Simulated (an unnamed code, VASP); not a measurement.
# SiGe3O8 (amorphous 25SiO2-75GeO2 (mol %)) in two plane-wave programs, part 2 of 2

Wanted: the spread between two codes on one cell, functional and k mesh. Of the first pair: The structure shown is the start of the unnamed-code relaxation below; VASP solves that cell, so the two are compared at the walk's first step.

VASP 6.6.1 and the unnamed code.

So far. Step 3 (VASP: single point, PBE, start cell, pair 1): The run ends at a pressure of 4.95 GPa, with forces up to 3.1 eV/Å.

## 4. Side by side

Known differences besides the potentials themselves: the cutoff is 420 eV in the unnamed code and 520 eV in VASP (PREC = Accurate, projectors in real space). Total energies have different zeros and are not compared.

Forces on 10 of the 96 atoms, those with the largest forces and the largest differences (eV/Å; atoms numbered as in POSCAR):

| atom | unnamed code x, y, z | VASP x, y, z |
| --- | --- | --- |
| Si2 | 2.906, 0.137, -1.046 | 2.888, 0.134, -1.008 |
| Si8 | 0.982, 0.176, -2.322 | 0.971, 0.172, -2.308 |
| O34 | -0.511, 0.249, 1.784 | -0.501, 0.143, 1.789 |
| O39 | 1.785, -0.390, -0.579 | 1.730, -0.376, -0.564 |
| O50 | 1.134, -0.817, -1.457 | 1.113, -0.803, -1.439 |
| O56 | 0.299, 1.210, -0.053 | 0.274, 1.124, 0.037 |
| O71 | -0.714, -0.090, 1.510 | -0.794, -0.076, 1.414 |
| O74 | 1.250, 1.677, 0.276 | 1.217, 1.644, 0.281 |
| O82 | -1.350, -0.409, 0.135 | -1.248, -0.449, 0.073 |
| O86 | -1.347, 0.359, 1.255 | -1.326, 0.352, 1.224 |

The forces differ by 38 meV/Å r.m.s., which is 5.3 % of the r.m.s. force of 0.715 eV/Å (both taken over all components).

## 5. The unnamed code: relaxation, PBE

This run makes the geometry at which the two programs are then compared. The cell compared in this pair holds 1452.55 Å³, against 1505.18 Å³ for the pair before.

The structure compared here is the end of the unnamed-code relaxation.

This is the run of step 2 again, met here at its other cell.

## 6. VASP: single point, PBE, relaxed cell, pair 2

The same cell, functional, mesh and smearing now go to VASP, with its own data sets.

Contents of INCAR:

```
SYSTEM = SiGe3O8
PREC = Accurate
ENCUT = 600
EDIFF = 1E-06
NELM = 120
ISMEAR = -1
SIGMA = 0.025
LREAL = Auto
ALGO = Normal
GGA = PE
NBANDS = 448
LORBIT = 11
LWAVE = .FALSE.
LCHARG = .FALSE.
ISIF = 2
LASPH = .TRUE.
GGA_COMPAT = .FALSE.
EFERMI = MIDGAP
NCORE = 2
```

Contents of POSCAR:

```
SiGe3O8
1.0
   11.6172880000     -0.6600460000     -0.3260760000
   -0.6600460000     10.8781570000     -0.1373200000
   -0.3260760000     -0.1373200000     11.5451390000
Si Ge O
8 24 64
Direct
    0.7237000000      0.8428000000      0.7198500000
    0.1128300000      0.7123800000      0.2384500000
    0.6225900000      0.1732900000      0.2061100000
    0.5119800000      0.6275000000      0.2437100000
    0.3267400000      0.7218300000      0.8557800000
    0.3927100000      0.8867000000      0.4766800000
    0.5354400000      0.6267200000      0.7499100000
    0.6191500000      0.2934700000      0.4621400000
    0.3102300000      0.9332300000      0.2235700000
    0.3585500000      0.2067500000      0.1776100000
    0.8248800000      0.4632800000      0.3952600000
    0.2513900000      0.2955900000      0.9430400000
    0.9206600000      0.0088100000      0.4974300000
    0.8671400000      0.2050400000      0.0680700000
    0.0489300000      0.1342600000      0.7520700000
    0.8981500000      0.7315100000      0.5523500000
    0.7143000000      0.5220900000      0.1250900000
    0.4819000000      0.5044900000      0.4858400000
    0.2383600000      0.6301900000      0.4868600000
    0.6865800000      0.4247200000      0.8609800000
    0.0910500000      0.6151000000      0.7196900000
    0.8794300000      0.7802600000      0.1311800000
    0.2929700000      0.1145600000      0.6049200000
    0.6447600000      0.8906200000      0.1610500000
    0.9104500000      0.9540100000      0.9223800000
    0.6572700000      0.0306700000      0.5503800000
    0.9472200000      0.3672200000      0.8346100000
    0.2610800000      0.3292000000      0.3953100000
    0.2740500000      0.5777100000      0.0907500000
    0.9900300000      0.2446000000      0.3338500000
[... 60 atom lines left out ...]
    0.5925100000      0.8855600000      0.0133100000
    0.1513900000      0.6697200000      0.3697300000
    0.2583500000      0.2394000000      0.5173300000
    0.3737100000      0.9460700000      0.0903700000
    0.1981000000      0.7184700000      0.7943500000
    0.1545200000      0.5593300000      0.5930200000
```

Contents of KPOINTS:

```
Automatic mesh
0
Gamma
1 1 1
0 0 0
```

Potentials, in the order of the species: Si, Ge_d and O (PBE family, release 64).

On the command line:

```console
$ mpirun -np 8 vasp_gam
```

Numbers of over 12 decimals in the logs are rounded to 6 here.

Output:

```text
[... set-up lines as in an earlier step ...]
 entering main loop
       N       E                     dE             d eps       ncg     rms          rms(c)
DAV:   1     0.263640483303E+05    0.26364E+05   -0.26331E+05  1176   0.443E+03
DAV:   2     0.603007546131E+04   -0.20334E+05   -0.19125E+05   896   0.131E+03
DAV:   3     0.184435767296E+03   -0.58456E+04   -0.54592E+04   976   0.414E+02
DAV:   4    -0.692886839975E+03   -0.87732E+03   -0.85907E+03  1040   0.182E+02
[...]
DAV:  17    -0.645210870248E+03   -0.35469E-05   -0.11058E-04  1224   0.364E-02    0.776E-03
DAV:  18    -0.645210871008E+03   -0.76038E-06   -0.24383E-05  1224   0.209E-02    0.531E-03
DAV:  19    -0.645210871090E+03   -0.81534E-07   -0.57320E-06   784   0.132E-02
   1 F= -.64521087E+03 E0= -.64521087E+03  d E =0.000000E+00
```

Parts of OUTCAR (step 6):

```text
  FREE ENERGIE OF THE ION-ELECTRON SYSTEM (eV)
  ---------------------------------------------------
  free  energy   TOTEN  =      -645.2108710899 eV

  energy  without entropy=     -645.2108710899  energy(sigma->0) =     -645.21087109
```

The run ends at a pressure of -0.39 GPa, with forces up to 0.10 eV/Å.

## 7. Side by side

What differs besides the data sets and the points named for the pairs above, as far as they apply: the cutoff is 420 eV in the unnamed code and 600 eV in VASP (PREC = Accurate, projectors in real space). Total energies have different zeros and are not compared.

The two programs side by side:

```
              quantity  unnamed  VASP  difference
        pressure (GPa)    0.01  -0.39       +0.40
gap on the k mesh (eV)   2.599  2.573      +0.026
```

Forces on 7 of the 96 atoms, those with the largest forces and the largest differences (eV/Å; atoms numbered as in POSCAR):

```csv
atom,"unnamed code x, y, z","VASP x, y, z"
Ge18,"0.008, 0.004, -0.004","0.074, 0.045, 0.055"
O47,"0.005, -0.002, 0.002","0.051, 0.043, 0.048"
O49,"0.003, 0.004, 0.006","0.060, 0.050, 0.022"
O57,"0.004, 0.004, 0.009","0.048, 0.069, -0.045"
O77,"-0.003, -0.002, -0.002","-0.039, -0.025, -0.092"
O87,"0.005, 0.002, 0.003","0.057, -0.072, 0.019"
O95,"0.003, -0.001, 0.003","-0.054, -0.052, -0.036"
```

The forces differ by 29 meV/Å r.m.s., where the r.m.s. force is 0.005 eV/Å in the unnamed code and 0.029 eV/Å in VASP: the atoms lie near their places of rest in the unnamed code, so a percentage would say little (all taken over all components). A gap on the mesh is an upper bound, since the band edges may lie between its points.

## 8. Summary of results

```yaml
r_m_s_force_difference_single_point_pbe_start_cell_pair_1: 5.3 % of the r.m.s. force
r_m_s_force_difference_single_point_pbe_relaxed_cell_pair_2: 29 meV/Å
```

In words: The r.m.s. force difference is 29 meV/Å (single point, PBE, relaxed cell, pair 2), beyond the 12 meV/Å picked in this series as the mark of a large difference. What causes the difference of the single point, PBE, start cell, pair 1 pair stays open here. What causes the difference of the single point, PBE, relaxed cell, pair 2 pair stays open here. Such differences can come from data sets, numerical settings and the points named under the comparisons, not from the functional's error against experiment.

[Lines on the potential files, build, host, timing and source positions are cut from VASP's logs without a mark.]

[Logs are printed without paths, hosts, clocks, repeated set-up lines and the standing remarks that a program may print on its own settings, such as how far it seeks lower states.]

[Hosts, paths, dates, database ids (printed as entryN), source tags and the programs' standing remarks are cut or masked in the printed files.]

[VASP runs that did not converge can be left out without a line of their own.]
